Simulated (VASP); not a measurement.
These are PBEsol GGA, VASP's PBE PAW potentials (set 64) (plane waves; VASP) values and carry that method's errors.

VASP ran on this input.

**POSCAR**
```
TbCu5
1
    4.9367905296     0.0000000000     0.0000000000
   -2.4683952648     4.2753864443    -0.0000000000
   -0.0000000000     0.0000000000     4.0475871397
Tb Cu
1 5
Direct
  0.0000000000   0.0000000000   0.0000000000
  0.0000000000   0.5000000000   0.5000000000
  0.5000000000   0.0000000000   0.5000000000
  0.5000000000   0.5000000000   0.5000000000
  0.3333330000   0.6666670000   1.0000000000
  0.6666670000   0.3333330000   0.0000000000
```

### INCAR
```
! general
SYSTEM  = TbCu5
PREC    = Accurate
ENCUT   = 400
LREAL   = .FALSE.
LASPH   = .TRUE.

! electronic loop
EDIFF   = 1E-6
NELM    = 100
ALGO    = Normal
LMAXMIX = 6

! smearing
ISMEAR  = 1
SIGMA   = 0.1

! functional
GGA     = PS

! ions
IBRION  = 2
NSW     = 60
ISIF    = 3
EDIFFG  = -0.02

! output
LWAVE   = .FALSE.
LCHARG  = .FALSE.
```

### KPOINTS
```
Automatic mesh
0
Gamma
7 7 7
0 0 0
```

POTCAR, in this order: Tb_3 Cu (PBE.64 set). Program: vasp_std.

The 4f electrons are frozen in the core of the lanthanide potential, so 4f levels and their magnetism are missing.

Problem. Estimate the energy per atom (σ→0), volume per atom, band gap (on the k-mesh).

Solution. 
- energy per atom (σ→0) = -444.9 kJ/mol of atoms
- band gap (on the k-mesh) = none (metal, semimetal or under 0.01 eV)
- volume per atom = 14.27 Å³/atom

### OSZICAR
```
...
DAV:   3    -0.276685219244E+02    0.48784E-02   -0.19636E-02  3062   0.295E+00    0.139E-01
DAV:   4    -0.276685086063E+02    0.13318E-04   -0.28038E-03  2926   0.180E+00    0.112E-01
DAV:   5    -0.276683429838E+02    0.16562E-03   -0.40780E-04  3912   0.733E-01    0.580E-02
DAV:   6    -0.276683198663E+02    0.23117E-04   -0.78979E-05  3838   0.134E-01    0.332E-02
DAV:   7    -0.276683189312E+02    0.93513E-06   -0.16738E-05  4046   0.117E-01    0.131E-02
DAV:   8    -0.276683162836E+02    0.26476E-05   -0.10290E-05  3062   0.148E-01    0.340E-03
DAV:   9    -0.276683166936E+02   -0.41000E-06   -0.37142E-06  2054   0.166E-02
   6 F= -.27668317E+02 E0= -.27668829E+02  d E =-.208167E-03
```

The structure comes from a computed database's TbCu5 entry (P6/mmm); how it stands against other phases isn't given here. This run relaxes it. Symmetry was kept, so distortions that lower it aren't found.
